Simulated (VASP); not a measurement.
A convergence study with VASP on TiC (rock salt): a few settings are varied, all else stays as given below, so the limit is that of these other settings. The cell's lengths are 1 % over those of the tabulated start and one atom is moved, so it is off equilibrium.

```yaml
crystal:
  lattice:
    - [0.00000, 2.18665, 2.18665]
    - [2.18665, 0.00000, 2.18665]
    - [2.18665, 2.18665, 0.00000]
  atoms:
    - { symbol: Ti, position: [0.00000, 0.00000, 0.00000] }
    - { symbol: C, position: [0.48614, 0.51386, 0.51386] }
```

These are PBE GGA, VASP's PBE PAW potentials (set 64) (plane waves; VASP 6.6.1) values and carry that method's errors. The last row used: LREAL = Auto, 700 eV cut-off, 12×12×12 Γ-centred mesh, first-order Methfessel-Paxton smearing of 0.10 eV, potentials Ti_sv C.

| setting | E (eV/atom) | pressure (GPa) | largest force (eV/Å) | plane waves |
|---|---|---|---|---|
| ENCUT = 400, LREAL = .FALSE., PREC = Normal | -9.3411 | -7.51 | 0.505 | 392 |
| ENCUT = 500, LREAL = .FALSE., PREC = Normal | -9.3417 | -5.98 | 0.503 | 544 |
| ENCUT = 600, LREAL = .FALSE., PREC = Normal | -9.3420 | -6.06 | 0.503 | 725 |
| ENCUT = 700, LREAL = .FALSE., PREC = Normal | -9.3433 | -6.10 | 0.505 | 899 |
| ENCUT = 500, LREAL = .FALSE., PREC = Accurate | -9.3418 | -5.98 | 0.503 | 544 |
| ENCUT = 600, LREAL = .FALSE., PREC = Accurate | -9.3420 | -6.06 | 0.503 | 725 |
| ENCUT = 400, LREAL = Auto, PREC = Normal | -9.3400 | -7.38 | 0.504 | 392 |
| ENCUT = 500, LREAL = Auto, PREC = Normal | -9.3425 | -5.93 | 0.516 | 544 |
| ENCUT = 600, LREAL = Auto, PREC = Normal | -9.3417 | -5.50 | 0.505 | 725 |
| ENCUT = 700, LREAL = Auto, PREC = Normal | -9.3432 | -6.22 | 0.498 | 899 |
| ENCUT = 400, LREAL = Auto, PREC = Accurate | -9.3407 | -7.51 | 0.505 | 392 |
| ENCUT = 500, LREAL = Auto, PREC = Accurate | -9.3432 | -5.74 | 0.498 | 544 |
| ENCUT = 600, LREAL = Auto, PREC = Accurate | -9.3421 | -6.06 | 0.503 | 725 |
| ENCUT = 700, LREAL = Auto, PREC = Accurate | -9.3433 | -6.04 | 0.505 | 899 |

Left out are rungs that failed or repeat a setting and relaxations that didn't move; long series are thinned to 24 rows.

The compound is TiC in the rock salt structure. The cell was not relaxed at this level, it is distorted from the ideal structure.
